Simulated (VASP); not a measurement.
A convergence study with VASP on HfO₂ (fluorite): a few settings are varied, all else stays as given below, so the limit is that of these other settings. The cell's lengths are 1 % over those of the tabulated start and one atom is moved, so it is off equilibrium.

```xyz
3
Lattice="0.0000 2.5654 2.5654 2.5654 0.0000 2.5654 2.5654 2.5654 0.0000" Properties=species:S:1:pos:R:3 pbc="T T T"
Hf     0.0000     0.0000     0.0000
O      1.2827     1.2827     1.2827
O      3.9087     3.8481     3.8481
```

All values below come from PBE GGA, VASP's PBE PAW potentials (set 64) (plane waves; VASP). The last row used: 900 eV cut-off, 6×6×6 Γ-centred mesh, Gaussian smearing of 0.050 eV, potentials Hf_pv O_h.

Gaps are read on the run's mesh, which can miss a band edge. Energies of different potentials or hybrids have different zeros.

```tsv
setting	E (eV/atom)	pressure (GPa)	largest force (eV/Å)	gap on the mesh (eV)	plane waves
ENCUT = 300, POTCAR Hf_pv O	-10.1797	-52.22	0.610	3.792	411
ENCUT = 400, POTCAR Hf_pv O	-10.0808	-13.57	0.576	3.708	636
ENCUT = 520, POTCAR Hf_pv O	-10.0676	-7.78	0.581	3.696	941
ENCUT = 700, POTCAR Hf_pv O	-10.0718	-8.04	0.581	3.700	1435
ENCUT = 900, POTCAR Hf_pv O	-10.0728	-7.66	0.581	3.700	2090
ENCUT = 300, POTCAR Hf O	-10.2011	-53.50	0.619	3.735	411
ENCUT = 400, POTCAR Hf O	-10.1030	-15.07	0.590	3.650	636
ENCUT = 520, POTCAR Hf O	-10.0893	-9.35	0.594	3.640	941
ENCUT = 700, POTCAR Hf O	-10.0931	-9.63	0.593	3.643	1435
ENCUT = 900, POTCAR Hf O	-10.0940	-9.25	0.593	3.643	2090
ENCUT = 300, POTCAR Hf_sv O	-11.0991	-51.21	0.607	3.795	411
ENCUT = 400, POTCAR Hf_sv O	-11.0049	-12.92	0.585	3.716	636
ENCUT = 700, POTCAR Hf_sv O	-10.9971	-7.10	0.591	3.709	1435
ENCUT = 900, POTCAR Hf_sv O	-10.9981	-6.72	0.590	3.709	2090
ENCUT = 300, POTCAR Hf_pv O_s	-10.0674	-9.42	0.589	3.707	411
ENCUT = 400, POTCAR Hf_pv O_s	-10.0653	-7.86	0.585	3.703	636
ENCUT = 520, POTCAR Hf_pv O_s	-10.0691	-7.79	0.585	3.705	941
ENCUT = 700, POTCAR Hf_pv O_s	-10.0697	-7.57	0.585	3.705	1435
ENCUT = 900, POTCAR Hf_pv O_s	-10.0699	-7.55	0.585	3.705	2090
ENCUT = 300, POTCAR Hf_pv O_h	-9.1161	-244.82	0.791	3.331	411
ENCUT = 400, POTCAR Hf_pv O_h	?	?	?	?	636
ENCUT = 520, POTCAR Hf_pv O_h	-9.9161	-74.14	0.590	3.697	941
ENCUT = 700, POTCAR Hf_pv O_h	?	?	?	3.703	1435
ENCUT = 900, POTCAR Hf_pv O_h	-10.0733	-8.33	0.580	3.700	2090
```

**Question.** Complete the blanks.

**Answer.** 
- ENCUT = 400, POTCAR Hf_pv O_h, E (eV/atom): -9.4331
- ENCUT = 400, POTCAR Hf_pv O_h, pressure (GPa): -161.13
- ENCUT = 400, POTCAR Hf_pv O_h, largest force (eV/Å): 0.523
- ENCUT = 400, POTCAR Hf_pv O_h, gap on the mesh (eV): 3.610
- ENCUT = 700, POTCAR Hf_pv O_h, E (eV/atom): -10.0613
- ENCUT = 700, POTCAR Hf_pv O_h, pressure (GPa): -19.87
- ENCUT = 700, POTCAR Hf_pv O_h, largest force (eV/Å): 0.598

Left out are rungs that failed or repeat a setting and relaxations that didn't move; long series are thinned to 24 rows.

The compound is HfO2 in the fluorite structure, the high-temperature cubic form, which is unstable at 0 K; the monoclinic form is the stable one. The cell was not relaxed at this level, it is distorted from the ideal structure.
